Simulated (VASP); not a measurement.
Calculation: PBE GGA, VASP's PBE PAW potentials (set 64) (plane waves; VASP).

VASP input:

**KPOINTS**
```
Automatic mesh
0
Gamma
1 1 1
0 0 0
```

File POSCAR:
```
Al35N36
1
    4.6932676572    -8.1289780182     0.0000000000
    4.6932676572     8.1289780182     0.0000000000
    0.0000000000     0.0000000000    10.0192026154
Al N
35 36
Direct
  0.2222220000   0.1111110000   0.2500000000
  0.1111110000   0.2222220000   0.0000000000
  0.2222220000   0.1111110000   0.7500000000
  0.1074920000   0.2211480000   0.4992230000
  0.2160250000   0.4413550000   0.2456200000
  0.1111110000   0.5555560000   0.0000000000
  0.2261980000   0.4435630000   0.7485270000
  0.1102230000   0.5539940000   0.5047900000
  0.2222220000   0.7777780000   0.2500000000
  0.1111110000   0.8888890000   0.0000000000
  0.2222220000   0.7777780000   0.7500000000
  0.1111110000   0.8888890000   0.5000000000
  0.5555560000   0.1111110000   0.2500000000
  0.4444440000   0.2222220000   0.0000000000
  0.5555560000   0.1111110000   0.7500000000
  0.4461870000   0.2184350000   0.4975870000
  0.5575620000   0.4476980000   0.2541090000
  0.4444440000   0.5555560000   0.0000000000
  0.5496770000   0.4399160000   0.7536330000
  0.5582280000   0.7801640000   0.2520150000
  0.4444440000   0.8888890000   0.0000000000
  0.5520000000   0.7769370000   0.7459720000
  0.4381240000   0.8850660000   0.5029260000
  0.8888890000   0.1111110000   0.2500000000
  0.7777780000   0.2222220000   0.0000000000
  0.8888890000   0.1111110000   0.7500000000
  0.7777780000   0.2222220000   0.5000000000
  0.8888890000   0.4444440000   0.2500000000
  0.7777780000   0.5555560000   0.0000000000
  0.8888890000   0.4444440000   0.7500000000
  0.7761090000   0.5563970000   0.5046190000
  0.8888890000   0.7777780000   0.2500000000
  0.7777780000   0.8888890000   0.0000000000
  0.8888890000   0.7777780000   0.7500000000
  0.7838530000   0.8917560000   0.5038050000
  0.2222220000   0.1111110000   0.4410000000
  0.1111110000   0.2222220000   0.1910000000
  0.2222220000   0.1111110000   0.9410000000
  0.1111110000   0.2222220000   0.6910000000
  0.2230740000   0.4445940000   0.4363420000
  0.1111110000   0.5555560000   0.1910000000
  0.2222220000   0.4444440000   0.9410000000
  0.1111110000   0.5555560000   0.6910000000
  0.2222220000   0.7777780000   0.4410000000
  0.1111110000   0.8888890000   0.1910000000
  0.2222220000   0.7777780000   0.9410000000
  0.1111110000   0.8888890000   0.6910000000
  0.5555560000   0.1111110000   0.4410000000
  0.4444440000   0.2222220000   0.1910000000
  0.5555560000   0.1111110000   0.9410000000
  0.4444440000   0.2222220000   0.6910000000
  0.5518680000   0.4441120000   0.4381250000
  0.4435780000   0.5518850000   0.1884750000
  0.5555560000   0.4444440000   0.9410000000
  0.4435490000   0.5491710000   0.6902250000
  0.5514430000   0.7788730000   0.4362590000
  0.4444440000   0.8888890000   0.1910000000
  0.5555560000   0.7777780000   0.9410000000
  0.4444440000   0.8888890000   0.6910000000
  0.8888890000   0.1111110000   0.4410000000
  0.7777780000   0.2222220000   0.1910000000
  0.8888890000   0.1111110000   0.9410000000
  0.7777780000   0.2222220000   0.6910000000
  0.8888890000   0.4444440000   0.4410000000
  0.7777780000   0.5555560000   0.1910000000
  0.8888890000   0.4444440000   0.9410000000
  0.7777780000   0.5555560000   0.6910000000
  0.8888890000   0.7777780000   0.4410000000
  0.7777780000   0.8888890000   0.1910000000
  0.8888890000   0.7777780000   0.9410000000
  0.7777780000   0.8888890000   0.6910000000
```

**INCAR**
```
SYSTEM = Al35N36
PREC = Normal
ENCUT = 400
EDIFF = 1E-5
NELM = 100
ALGO = Fast
LREAL = Auto
LASPH = .TRUE.
ISMEAR = 0
SIGMA = 0.05
GGA = PE
LWAVE = .TRUE.
LCHARG = .FALSE.
NELMIN = 4
ISYM = 0
NELECT = 284.0
ISPIN = 2
NUPDOWN = 2
MAGMOM = 71*0.0282
LORBIT = 10
IBRION = 2
ISIF = 2
NSW = 60
EDIFFG = -0.03
```

POTCAR, in this order: Al N (PBE.64 set). Program: vasp_gam.

What VASP printed:

File OSZICAR:
```
...
DAV:   1    -0.526259609831E+03   -0.82660E-02   -0.98972E+00   736   0.748E+00    0.694E-01
RMM:   2    -0.526270772418E+03   -0.11163E-01   -0.14530E-01   716   0.839E-01    0.368E-01
RMM:   3    -0.526273174950E+03   -0.24025E-02   -0.16609E-02   716   0.313E-01    0.229E-01
RMM:   4    -0.526272829016E+03    0.34593E-03   -0.54358E-03   718   0.151E-01    0.982E-02
RMM:   5    -0.526272937803E+03   -0.10879E-03   -0.10553E-03   739   0.689E-02    0.492E-02
RMM:   6    -0.526272965219E+03   -0.27416E-04   -0.19566E-04   744   0.299E-02    0.309E-02
RMM:   7    -0.526272972914E+03   -0.76957E-05   -0.45187E-05   525   0.143E-02
   5 F= -.52627297E+03 E0= -.52627296E+03  d E =-.226495E+00  mag=     2.0000
       N       E                     dE             d eps       ncg     rms          rms(c)
DAV:   1    -0.526311975190E+03   -0.39010E-01   -0.45221E+01   732   0.157E+01    0.147E+00
RMM:   2    -0.526369179990E+03   -0.57205E-01   -0.65468E-01   716   0.178E+00    0.787E-01
RMM:   3    -0.526377795794E+03   -0.86158E-02   -0.70378E-02   716   0.642E-01    0.472E-01
RMM:   4    -0.526376148556E+03    0.16472E-02   -0.24841E-02   717   0.323E-01    0.167E-01
RMM:   5    -0.526376829213E+03   -0.68066E-03   -0.45593E-03   758   0.136E-01    0.886E-02
RMM:   6    -0.526376906873E+03   -0.77660E-04   -0.71388E-04   754   0.564E-02    0.563E-02
RMM:   7    -0.526376942858E+03   -0.35985E-04   -0.18882E-04   718   0.296E-02    0.219E-02
RMM:   8    -0.526376945667E+03   -0.28094E-05   -0.42345E-05   517   0.150E-02
   6 F= -.52637695E+03 E0= -.52637690E+03  d E =-.103973E+00  mag=     2.0000
       N       E                     dE             d eps       ncg     rms          rms(c)
DAV:   1    -0.526377206020E+03   -0.26316E-03   -0.75991E-01   800   0.203E+00    0.196E-01
RMM:   2    -0.526378104653E+03   -0.89863E-03   -0.11265E-02   716   0.233E-01    0.103E-01
RMM:   3    -0.526378349836E+03   -0.24518E-03   -0.12963E-03   716   0.885E-02    0.634E-02
RMM:   4    -0.526378330766E+03    0.19070E-04   -0.38061E-04   717   0.407E-02    0.273E-02
RMM:   5    -0.526378340183E+03   -0.94173E-05   -0.85230E-05   621   0.185E-02
   7 F= -.52637834E+03 E0= -.52637828E+03  d E =-.105367E+00  mag=     2.0000
       N       E                     dE             d eps       ncg     rms          rms(c)
DAV:   1    -0.526391090288E+03   -0.12760E-01   -0.11134E+01   736   0.825E+00    0.682E-01
RMM:   2    -0.526402565718E+03   -0.11475E-01   -0.16810E-01   716   0.929E-01    0.367E-01
RMM:   3    -0.526404033415E+03   -0.14677E-02   -0.18737E-02   716   0.340E-01    0.230E-01
RMM:   4    -0.526403491946E+03    0.54147E-03   -0.63076E-03   717   0.168E-01    0.980E-02
RMM:   5    -0.526403640422E+03   -0.14848E-03   -0.10739E-03   751   0.721E-02    0.500E-02
RMM:   6    -0.526403664425E+03   -0.24003E-04   -0.18375E-04   746   0.312E-02    0.297E-02
RMM:   7    -0.526403672910E+03   -0.84847E-05   -0.53183E-05   553   0.154E-02
   8 F= -.52640367E+03 E0= -.52640354E+03  d E =-.253327E-01  mag=     2.0000
       N       E                     dE             d eps       ncg     rms          rms(c)
DAV:   1    -0.526403677941E+03   -0.13516E-04   -0.43917E-03   808   0.164E-01    0.145E-02
RMM:   2    -0.526403683094E+03   -0.51533E-05   -0.68339E-05   564   0.186E-02    0.779E-03
RMM:   3    -0.526403684221E+03   -0.11268E-05   -0.94852E-06   434   0.744E-03    0.552E-03
RMM:   4    -0.526403684291E+03   -0.69860E-07   -0.23878E-06   421   0.345E-03
   9 F= -.52640368E+03 E0= -.52640355E+03  d E =-.253441E-01  mag=     2.0000
       N       E                     dE             d eps       ncg     rms          rms(c)
DAV:   1    -0.526408708386E+03   -0.50242E-02   -0.25115E+00   736   0.398E+00    0.305E-01
RMM:   2    -0.526411594178E+03   -0.28858E-02   -0.41524E-02   716   0.471E-01    0.174E-01
RMM:   3    -0.526411967444E+03   -0.37327E-03   -0.49559E-03   719   0.172E-01    0.114E-01
RMM:   4    -0.526411765746E+03    0.20170E-03   -0.14639E-03   716   0.855E-02    0.538E-02
RMM:   5    -0.526411819944E+03   -0.54198E-04   -0.35279E-04   739   0.406E-02    0.247E-02
RMM:   6    -0.526411826418E+03   -0.64738E-05   -0.72709E-05   592   0.179E-02
  10 F= -.52641183E+03 E0= -.52641165E+03  d E =-.814213E-02  mag=     2.0000
       N       E                     dE             d eps       ncg     rms          rms(c)
DAV:   1    -0.526411845731E+03   -0.25787E-04   -0.88407E-03   832   0.236E-01    0.196E-02
RMM:   2    -0.526411857556E+03   -0.11825E-04   -0.15500E-04   709   0.291E-02    0.121E-02
RMM:   3    -0.526411858751E+03   -0.11947E-05   -0.21424E-05   467   0.112E-02    0.808E-03
RMM:   4    -0.526411858601E+03    0.15017E-06   -0.63390E-06   426   0.570E-03
  11 F= -.52641186E+03 E0= -.52641168E+03  d E =-.817431E-02  mag=     2.0000
       N       E                     dE             d eps       ncg     rms          rms(c)
DAV:   1    -0.526413932694E+03   -0.20739E-02   -0.10786E+00   730   0.259E+00    0.196E-01
RMM:   2    -0.526415157570E+03   -0.12249E-02   -0.17192E-02   716   0.297E-01    0.106E-01
RMM:   3    -0.526415322145E+03   -0.16458E-03   -0.22303E-03   723   0.110E-01    0.692E-02
RMM:   4    -0.526415261551E+03    0.60594E-04   -0.57973E-04   718   0.537E-02    0.338E-02
RMM:   5    -0.526415289278E+03   -0.27727E-04   -0.14246E-04   727   0.255E-02    0.153E-02
RMM:   6    -0.526415291647E+03   -0.23693E-05   -0.22570E-05   458   0.105E-02
  12 F= -.52641529E+03 E0= -.52641511E+03  d E =-.343305E-02  mag=     2.0000
       N       E                     dE             d eps       ncg     rms          rms(c)
DAV:   1    -0.526415359202E+03   -0.69924E-04   -0.73503E-02   784   0.677E-01    0.517E-02
RMM:   2    -0.526415445858E+03   -0.86656E-04   -0.11943E-03   716   0.784E-02    0.281E-02
RMM:   3    -0.526415456256E+03   -0.10398E-04   -0.15414E-04   702   0.293E-02    0.184E-02
RMM:   4    -0.526415452870E+03    0.33857E-05   -0.46073E-05   524   0.145E-02
  13 F= -.52641545E+03 E0= -.52641527E+03  d E =-.359427E-02  mag=     2.0000
       N       E                     dE             d eps       ncg     rms          rms(c)
DAV:   1    -0.526416411343E+03   -0.95509E-03   -0.74085E-01   724   0.210E+00    0.175E-01
RMM:   2    -0.526417263390E+03   -0.85205E-03   -0.11229E-02   716   0.237E-01    0.901E-02
RMM:   3    -0.526417436954E+03   -0.17356E-03   -0.14433E-03   724   0.899E-02    0.572E-02
RMM:   4    -0.526417409578E+03    0.27376E-04   -0.38699E-04   718   0.419E-02    0.264E-02
RMM:   5    -0.526417421529E+03   -0.11951E-04   -0.90346E-05   644   0.197E-02    0.129E-02
RMM:   6    -0.526417423849E+03   -0.23197E-05   -0.16078E-05   447   0.846E-03
  14 F= -.52641742E+03 E0= -.52641723E+03  d E =-.197098E-02  mag=     2.0000
       N       E                     dE             d eps       ncg     rms          rms(c)
DAV:   1    -0.526417439352E+03   -0.17822E-04   -0.52673E-02   784   0.559E-01    0.468E-02
RMM:   2    -0.526417502122E+03   -0.62771E-04   -0.80946E-04   716   0.637E-02    0.243E-02
RMM:   3    -0.526417514348E+03   -0.12225E-04   -0.10550E-04   634   0.243E-02    0.156E-02
RMM:   4    -0.526417512759E+03    0.15892E-05   -0.27776E-05   476   0.113E-02
  15 F= -.52641751E+03 E0= -.52641732E+03  d E =-.205989E-02  mag=     2.0000
       N       E                     dE             d eps       ncg     rms          rms(c)
DAV:   1    -0.526417834684E+03   -0.32034E-03   -0.36743E-01   724   0.149E+00    0.121E-01
RMM:   2    -0.526418253246E+03   -0.41856E-03   -0.58971E-03   716   0.175E-01    0.658E-02
RMM:   3    -0.526418335455E+03   -0.82209E-04   -0.77476E-04   724   0.666E-02    0.422E-02
RMM:   4    -0.526418323859E+03    0.11596E-04   -0.21260E-04   719   0.321E-02    0.198E-02
RMM:   5    -0.526418334786E+03   -0.10927E-04   -0.41763E-05   509   0.142E-02    0.969E-03
RMM:   6    -0.526418335767E+03   -0.98157E-06   -0.84833E-06   435   0.614E-03
  16 F= -.52641834E+03 E0= -.52641813E+03  d E =-.823008E-03  mag=     2.0000
```

### OUTCAR
```
------------------------ aborting loop because EDIFF is reached ----------------------------------------
  FORCE on cell =-STRESS in cart. coord.  units (eV):
  Direction    XX          YY          ZZ          XY          YZ          ZX
  --------------------------------------------------------------------------------------
  Total      -13.5705539    -13.3518073    -30.7510410     -0.0192022     -0.0215341     -0.0085088
  in kB      -28.4402710    -27.9818362    -64.4460015     -0.0402427     -0.0451297     -0.0178321
  external PRESSURE =     -40.2893696 kB  Pullay stress =       0.0000000 kB
  volume of cell :      764.49
      direct lattice vectors                 reciprocal lattice vectors
     4.693267657 -8.128978018  0.000000000     0.106535582 -0.061508347  0.000000000
     4.693267657  8.128978018  0.000000000     0.106535582  0.061508347  0.000000000
     0.000000000  0.000000000 10.019202615     0.000000000  0.000000000  0.099808342
  FREE ENERGIE OF THE ION-ELECTRON SYSTEM (eV)
  ---------------------------------------------------
  free  energy   TOTEN  =      -526.4183357671 eV

  energy  without entropy=     -526.4179179622  energy(sigma->0) =     -526.41812686

 total charge

# of ion       s       p       d       tot
------------------------------------------
    1        0.359   0.430   0.000   0.790
    2        0.361   0.433   0.000   0.794
    3        0.360   0.433   0.000   0.793
    4        0.365   0.441   0.000   0.806
    5        0.360   0.434   0.000   0.794
    6        0.361   0.433   0.000   0.794
    7        0.361   0.438   0.000   0.798
    8        0.365   0.441   0.000   0.806
    9        0.359   0.430   0.000   0.790
   10        0.360   0.432   0.000   0.793
   11        0.360   0.433   0.000   0.793
   12        0.362   0.434   0.000   0.796
   13        0.359   0.428   0.000   0.787
   14        0.361   0.433   0.000   0.794
   15        0.360   0.433   0.000   0.793
   16        0.365   0.441   0.000   0.806
   17        0.360   0.433   0.000   0.794
   18        0.357   0.427   0.000   0.783
   19        0.361   0.438   0.000   0.798
   20        0.360   0.434   0.000   0.794
   21        0.361   0.433   0.000   0.794
   22        0.361   0.438   0.000   0.798
   23        0.365   0.441   0.000   0.806
   24        0.359   0.428   0.000   0.787
   25        0.359   0.431   0.000   0.791
   26        0.360   0.433   0.000   0.793
   27        0.358   0.426   0.000   0.785
   28        0.359   0.428   0.000   0.787
   29        0.361   0.433   0.000   0.794
   30        0.360   0.433   0.000   0.793
   31        0.365   0.441   0.000   0.806
   32        0.359   0.430   0.000   0.789
   33        0.361   0.433   0.000   0.794
   34        0.360   0.433   0.000   0.793
   35        0.365   0.441   0.000   0.806
   36        1.231   2.589   0.000   3.819
   37        1.231   2.581   0.000   3.812
   38        1.230   2.587   0.000   3.817
   39        1.230   2.590   0.000   3.820
   40        1.264   2.440   0.000   3.704
   41        1.231   2.581   0.000   3.812
   42        1.232   2.576   0.000   3.809
   43        1.230   2.590   0.000   3.820
   44        1.231   2.588   0.000   3.819
   45        1.229   2.588   0.000   3.817
   46        1.230   2.586   0.000   3.816
   47        1.230   2.581   0.000   3.811
   48        1.236   2.561   0.000   3.798
   49        1.231   2.581   0.000   3.812
   50        1.230   2.588   0.000   3.817
   51        1.230   2.590   0.000   3.820
   52        1.264   2.440   0.000   3.704
   53        1.228   2.589   0.000   3.817
   54        1.232   2.576   0.000   3.808
   55        1.264   2.449   0.000   3.713
   56        1.264   2.440   0.000   3.704
   57        1.231   2.581   0.000   3.812
   58        1.232   2.576   0.000   3.809
   59        1.230   2.590   0.000   3.820
   60        1.236   2.561   0.000   3.798
   61        1.229   2.586   0.000   3.815
   62        1.230   2.588   0.000   3.817
   63        1.230   2.582   0.000   3.811
   64        1.236   2.561   0.000   3.798
   65        1.231   2.581   0.000   3.812
   66        1.230   2.588   0.000   3.817
   67        1.230   2.591   0.000   3.820
   68        1.231   2.589   0.000   3.819
   69        1.231   2.581   0.000   3.812
   70        1.230   2.586   0.000   3.816
   71        1.230   2.591   0.000   3.820
--------------------------------------------------
tot         57.077 107.605   0.000 164.682

 magnetization (x)

# of ion       s       p       d       tot
------------------------------------------
    1        0.000   0.000   0.000   0.001
    2        0.000   0.001   0.000   0.001
    3        0.000   0.000   0.000   0.000
    4       -0.002  -0.001   0.000  -0.003
    5       -0.001  -0.002   0.000  -0.003
    6        0.000   0.001   0.000   0.001
    7       -0.001  -0.002   0.000  -0.003
    8       -0.002  -0.001   0.000  -0.003
    9        0.000   0.000   0.000   0.001
   10        0.000   0.000   0.000   0.001
...
```
(Selected blocks of OUTCAR.)

CONTCAR:
```
Al35N36
   1.00000000000000
     4.6932676571999998   -8.1289780181999998    0.0000000000000000
     4.6932676571999998    8.1289780181999998    0.0000000000000000
     0.0000000000000000    0.0000000000000000   10.0192026153999993
  Al              N
    35    36
Direct
     0.2219429391309190    0.1110400107479427    0.2486549286704856
     0.1104350345008695    0.2212521975803660    0.9989175744787087
     0.2217910006369311    0.1104075948450434    0.7503770439048704
     0.1114763136109660    0.2196169644310966    0.5014389650022832
     0.2231247020158572    0.4448440879682589    0.2471720437703309
     0.1103105587479042    0.5554384243956947    0.9989208918043201
     0.2183354244123031    0.4422888349756610    0.7487676894031980
     0.1114088101654355    0.5582274508303399    0.5013963406601336
     0.2218774355778370    0.7774152234046191    0.2486770422996225
     0.1109102448438305    0.8886422842194299    0.0002380993054253
     0.2217935719512591    0.7775610454244462    0.7503817648091780
     0.1107672680728123    0.8886624777870299    0.4991290210447573
     0.5550818592289944    0.1108063937722255    0.2491101516765627
     0.4440070170392894    0.2211563502542226    0.9989811668728165
     0.5556628851402835    0.1109003090782655    0.7498203917798117
     0.4410692932406936    0.2196541099084904    0.5014688930424552
     0.5545729557659734    0.4448292521682754    0.2473290159604397
     0.4442141381938279    0.5553129358716573    0.9968852456226042
     0.5571659865447995    0.4422989604580522    0.7488646322481531
     0.5546508936018514    0.7763724440418152    0.2471823038577069
     0.4439750366935247    0.8891336731373092    0.9989472022631826
     0.5571770175358037    0.7811013657781979    0.7488052199236733
     0.4411377468254487    0.8878736654379858    0.5013838693878507
     0.8886424364744384    0.1108088485022292    0.2491297954975964
     0.7775183680659511    0.2219433777690036    0.0001521137089541
     0.8884482655210654    0.1109490934937191    0.7498321408263370
     0.7774161927422389    0.2219666277880382    0.4986665152049480
     0.8886353394882067    0.4444833141110274    0.2491079479496595
     0.7782763327916871    0.5554720710724521    0.9989845458884511
     0.8884502167252053    0.4437600483455917    0.7498332899537971
     0.7797433596360895    0.5583505459210372    0.5014398465133993
     0.8884236631468698    0.7774985586592290    0.2486624517159943
     0.7783040049891901    0.8892008349610151    0.9989276398717362
     0.8889835122051231    0.7776184448882506    0.7503526197752688
     0.7797942392500880    0.8879481178408980    0.5014074680522075
     0.2215104953479087    0.1100488645709304    0.4413409470572613
     0.1108362376145973    0.2216448405475432    0.1902563944643311
     0.2218199199181434    0.1104165166311421    0.9416500390727887
     0.1103512674319676    0.2207129061769743    0.6920934731221442
     0.1971847130506119    0.4317854009416959    0.4349469565586689
     0.1108431535391103    0.5557206782321542    0.1902414313518584
     0.2204230082379973    0.4433930864990381    0.9419434193334459
     0.1103743138858859    0.5558517049171080    0.6920546400271446
     0.2214193244208704    0.7779112933811577    0.4413850959649471
     0.1108217857207012    0.8887187655077801    0.1915889985550094
     0.2217387033973018    0.7776489498147283    0.9416674831033005
     0.1108670255488592    0.8885490333230444    0.6915910303378747
     0.5547139417784531    0.1106068980859707    0.4412605244698199
     0.4437448764771879    0.2215843021581308    0.1903010173819629
     0.5558084808552464    0.1110413811505297    0.9413372032415250
     0.4435049600060161    0.2206959741022788    0.6921622177216957
     0.5674707946522959    0.4318752332515284    0.4351016968294121
     0.4441363315368297    0.5553756679210572    0.1893402131025595
     0.5561152567027815    0.4433558002198350    0.9420704407113379
     0.4442167263467049    0.5552419737422857    0.7163798604525464
     0.5676384866343404    0.8023005342974272    0.4349363254953115
     0.4436756786989349    0.8886478167680015    0.1902815249401756
     0.5561585470671361    0.7791321596627186    0.9419755901170335
     0.4434729038511930    0.8889513252155868    0.6920438841653547
     0.8887616621241332    0.1106330652022434    0.4412948678138038
     0.7774406254663696    0.2220375355994970    0.1919502014513213
     0.8884619959047636    0.1111077428181839    0.9413538172380798
     0.7775524889744625    0.2219218383823443    0.6910683005781694
     0.8887642572607037    0.4446537206561261    0.4412495007175653
     0.7777615220736737    0.5557067163252541    0.1903014841241755
     0.8883681253408974    0.4436786010098863    0.9413364631760411
     0.7786797758143188    0.5559184822274655    0.6921185526831869
     0.8894438232655788    0.7779529790989390    0.4413564602935925
     0.7778415090575447    0.8886951235216805    0.1902392438664391
     0.8890684390861215    0.7777065494852728    0.9416126794810407
     0.7786747783967757    0.8890045986855436    0.6920741482522428
```

At this cut-off the stress carries a Pulay error, which pulls relaxed volumes low. The cell is charged, with a uniform compensating background. The supercell is sampled at Γ alone, which is coarse: total energies, pressure and levels can be off, energies of defects by several tenths of an eV.

The cell is a supercell with a defect, built from AlN (wurtzite): vac_Al, charge +1. The total moment was held at 2 μB (NUPDOWN). The vacancy has four holes in this charge state, which could also align to 4 μB, so the spin state shown needn't be the ground state.
